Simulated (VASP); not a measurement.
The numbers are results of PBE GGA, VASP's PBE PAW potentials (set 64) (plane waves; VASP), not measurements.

A VASP calculation is set up with these files.

### POSCAR
```
MoTe2
1.0
  1.7789412104  -3.0812161256   0.0000000000
  1.7789412104   3.0812161256   0.0000000000
  0.0000000000   0.0000000000  14.9823427727
Te Mo
4 2
Direct
  0.3333330000   0.6666670000   0.8705778250
  0.6666670000   0.3333330000   0.3705778250
  0.6666670000   0.3333330000   0.1294221750
  0.3333330000   0.6666670000   0.6294221750
  0.3333330000   0.6666670000   0.2500000000
  0.6666670000   0.3333330000   0.7500000000
```

INCAR:
```
ALGO = Normal
EDIFF = 1E-6
EDIFFG = -0.02
ENCUT = 520
GGA = PE
IBRION = 2
ISIF = 3
ISMEAR = 0
LASPH = .TRUE.
LCHARG = .FALSE.
LMAXMIX = 4
LREAL = .FALSE.
LWAVE = .FALSE.
NELM = 100
NSW = 60
PREC = Accurate
SIGMA = 0.05
SYSTEM = MoTe2
```

File KPOINTS:
```
Regular mesh
0
gamma
  7 7 2
0 0 0
```

POTCAR, in this order: Te Mo_sv (PBE.64 set). Program: vasp_std.

The resulting files:

**OSZICAR**
```
       N       E                     dE             d eps       ncg     rms          rms(c)
DAV:   1     0.400655805105E+03    0.40066E+03   -0.27246E+04  1168   0.149E+03
DAV:   2    -0.137160582267E+02   -0.41437E+03   -0.40632E+03  1261   0.339E+02
DAV:   3    -0.366461387198E+02   -0.22930E+02   -0.22705E+02  1212   0.677E+01
DAV:   4    -0.373826183743E+02   -0.73648E+00   -0.73401E+00  1300   0.116E+01
DAV:   5    -0.374038659203E+02   -0.21248E-01   -0.21239E-01  1281   0.195E+00    0.207E+01
DAV:   6    -0.366584238330E+02    0.74544E+00   -0.10494E+01  1125   0.156E+01    0.889E+00
DAV:   7    -0.365088819442E+02    0.14954E+00   -0.96908E+00  1109   0.126E+01    0.651E+00
DAV:   8    -0.360841764019E+02    0.42471E+00   -0.16818E+00  1258   0.600E+00    0.298E+00
DAV:   9    -0.360786381235E+02    0.55383E-02   -0.33629E-01  1290   0.256E+00    0.113E+00
DAV:  10    -0.360722185432E+02    0.64196E-02   -0.49048E-02  1291   0.111E+00    0.300E-01
DAV:  11    -0.360727141704E+02   -0.49563E-03   -0.22617E-03  1183   0.265E-01    0.183E-01
DAV:  12    -0.360726310580E+02    0.83112E-04   -0.19427E-04  1154   0.798E-02    0.115E-01
DAV:  13    -0.360726293780E+02    0.16801E-05   -0.13692E-04  1240   0.585E-02    0.404E-02
DAV:  14    -0.360726318538E+02   -0.24758E-05   -0.62892E-06  1081   0.108E-02    0.318E-02
DAV:  15    -0.360726321491E+02   -0.29539E-06   -0.23079E-06   974   0.727E-03
   1 F= -.36072632E+02 E0= -.36072632E+02  d E =-.360726E+02
       N       E                     dE             d eps       ncg     rms          rms(c)
DAV:   1    -0.360776684479E+02   -0.50366E-02   -0.11710E-01  1000   0.245E+00    0.556E-01
DAV:   2    -0.360751165313E+02    0.25519E-02   -0.53226E-02  1188   0.114E+00    0.399E-01
DAV:   3    -0.360728790670E+02    0.22375E-02   -0.14134E-02  1132   0.462E-01    0.158E-01
DAV:   4    -0.360727856650E+02    0.93402E-04   -0.98447E-04  1152   0.139E-01    0.624E-02
DAV:   5    -0.360726780424E+02    0.10762E-03   -0.38195E-04  1233   0.104E-01    0.430E-02
DAV:   6    -0.360726670000E+02    0.11042E-04   -0.42374E-05  1174   0.300E-02    0.153E-02
DAV:   7    -0.360726662667E+02    0.73330E-06   -0.20542E-06   824   0.700E-03
   2 F= -.36072666E+02 E0= -.36072666E+02  d E =-.341175E-04
       N       E                     dE             d eps       ncg     rms          rms(c)
DAV:   1    -0.360739271934E+02   -0.12602E-02   -0.26266E-02  1000   0.116E+00    0.265E-01
DAV:   2    -0.360733392769E+02    0.58792E-03   -0.11589E-02  1188   0.536E-01    0.187E-01
DAV:   3    -0.360728572119E+02    0.48207E-03   -0.31253E-03  1125   0.218E-01    0.752E-02
DAV:   4    -0.360728377583E+02    0.19454E-04   -0.21572E-04  1084   0.664E-02    0.287E-02
DAV:   5    -0.360728174186E+02    0.20340E-04   -0.80101E-05  1195   0.481E-02    0.199E-02
DAV:   6    -0.360728190763E+02   -0.16577E-05   -0.91838E-06  1040   0.142E-02    0.648E-03
DAV:   7    -0.360728197180E+02   -0.64171E-06   -0.43915E-07   636   0.429E-03
   3 F= -.36072820E+02 E0= -.36072820E+02  d E =-.187569E-03
```

**OUTCAR**
```
------------------------ aborting loop because EDIFF is reached ----------------------------------------
  FORCE on cell =-STRESS in cart. coord.  units (eV):
  Direction    XX          YY          ZZ          XY          YZ          ZX
  --------------------------------------------------------------------------------------
  Total       -0.0796757     -0.0796757      0.0319812      0.0000000      0.0000000      0.0000000
  in kB       -0.7762841     -0.7762839      0.3115944      0.0000000      0.0000000      0.0000000
  external PRESSURE =      -0.4136578 kB  Pullay stress =       0.0000000 kB
  volume of cell :      164.44
      direct lattice vectors                 reciprocal lattice vectors
     1.778987737 -3.081296712 -0.000000000     0.281058711 -0.162269345  0.000000000
     1.778987737  3.081296712  0.000000000     0.281058711  0.162269345  0.000000000
     0.000000000  0.000000000 14.999596582     0.000000000 -0.000000000  0.066668460
 POSITION                                       TOTAL-FORCE (eV/Angst)
 -----------------------------------------------------------------------------------
      1.77899      1.02710     13.05885         0.000000     -0.000000     -0.013903
      1.77899     -1.02710      5.55905        -0.000000     -0.000000     -0.013903
      1.77899     -1.02710      1.94075         0.000000     -0.000000      0.013903
      1.77899      1.02710      9.44054         0.000000     -0.000000      0.013903
      1.77899      1.02710      3.74990        -0.000000      0.000000     -0.000000
      1.77899     -1.02710     11.24970         0.000000     -0.000000     -0.000000
 -----------------------------------------------------------------------------------
    total drift:                               -0.000268      0.001667     -0.000026
  FREE ENERGIE OF THE ION-ELECTRON SYSTEM (eV)
  ---------------------------------------------------
  free  energy   TOTEN  =       -36.0728197180 eV

  energy  without entropy=      -36.0728197180  energy(sigma->0) =      -36.07281972

 reached required accuracy - stopping structural energy minimisation
```
(Selected blocks of OUTCAR.)

### CONTCAR
```
MoTe2
   1.00000000000000
     1.7789877368519289   -3.0812967117445460   -0.0000000000000000
     1.7789877368519289    3.0812967117445460    0.0000000000000000
     0.0000000000000000    0.0000000000000000   14.9995965815621890
  Te              Mo
     4     2
Direct
     0.3333330000000032    0.6666669999999968    0.8706135012568549
     0.6666669999999968    0.3333330000000032    0.3706135012568549
     0.6666669999999968    0.3333330000000032    0.1293864987431451
     0.3333330000000032    0.6666669999999968    0.6293864987431451
     0.3333330000000032    0.6666669999999968    0.2500000000000000
     0.6666669999999968    0.3333330000000032    0.7500000000000000
```

OUTCAR:
```
 val. band max:        6.8033200078   @ k =   0.0000   0.0000   0.0000

 cond. band min:       7.9312263721   @ k =   0.2857   0.1429   0.0000


 Fermi energy:         7.0641845323

 k-point     1 :       0.0000    0.0000    0.0000
  band No.  band energies     occupation
      1     -53.8573      2.00000
      2     -53.8573      2.00000
      3     -28.0005      2.00000
      4     -28.0005      2.00000
      5     -27.9000      2.00000
      6     -27.9000      2.00000
      7     -27.9000      2.00000
      8     -27.9000      2.00000
      9      -5.7542      2.00000
     10      -5.6279      2.00000
     11      -4.8625      2.00000
     12      -4.6583      2.00000
     13       1.5560      2.00000
     14       2.2707      2.00000
     15       4.3502      2.00000
     16       5.1919      2.00000
     17       5.1919      2.00000
     18       5.1975      2.00000
     19       5.1975      2.00000
     20       5.9553      2.00000
     21       5.9553      2.00000
     22       5.9680      2.00000
     23       5.9680      2.00000
     24       6.0947      2.00000
     25       6.1102      2.00000
     26       6.8033      2.00000
     27       9.8385      0.00000
     28       9.8385      0.00000
     29       9.8906      0.00000
     30       9.8907      0.00000
     31      10.0868      0.00000

 k-point     2 :       0.1429   -0.0000    0.0000
  band No.  band energies     occupation
      1     -53.8558      2.00000
      2     -53.8558      2.00000
      3     -27.9958      2.00000
      4     -27.9958      2.00000
      5     -27.9215      2.00000
      6     -27.9215      2.00000
      7     -27.9050      2.00000
      8     -27.9050      2.00000
      9      -5.4836      2.00000
     10      -5.3594      2.00000
     11      -4.6690      2.00000
     12      -4.4766      2.00000
     13       1.8541      2.00000
     14       2.5567      2.00000
     15       4.1551      2.00000
     16       4.5958      2.00000
     17       4.6177      2.00000
...
```

Without a dispersion term in the relaxation, distances and binding between the weakly bound layers, chains or molecules are unreliable, and so is what depends on them. Unless said otherwise, spin-orbit coupling is left out, though it shifts the bands of the heavy elements here.

The compound is MoTe2 in the 2H layered structure. This run relaxes it. The band edges are only those on the 7×7×2 mesh, which misses K and points between, so the gap they give is too wide; a band path or a denser mesh is needed for the gap. Symmetry was kept, so distortions that lower it aren't found. The start is the result of an earlier pass.
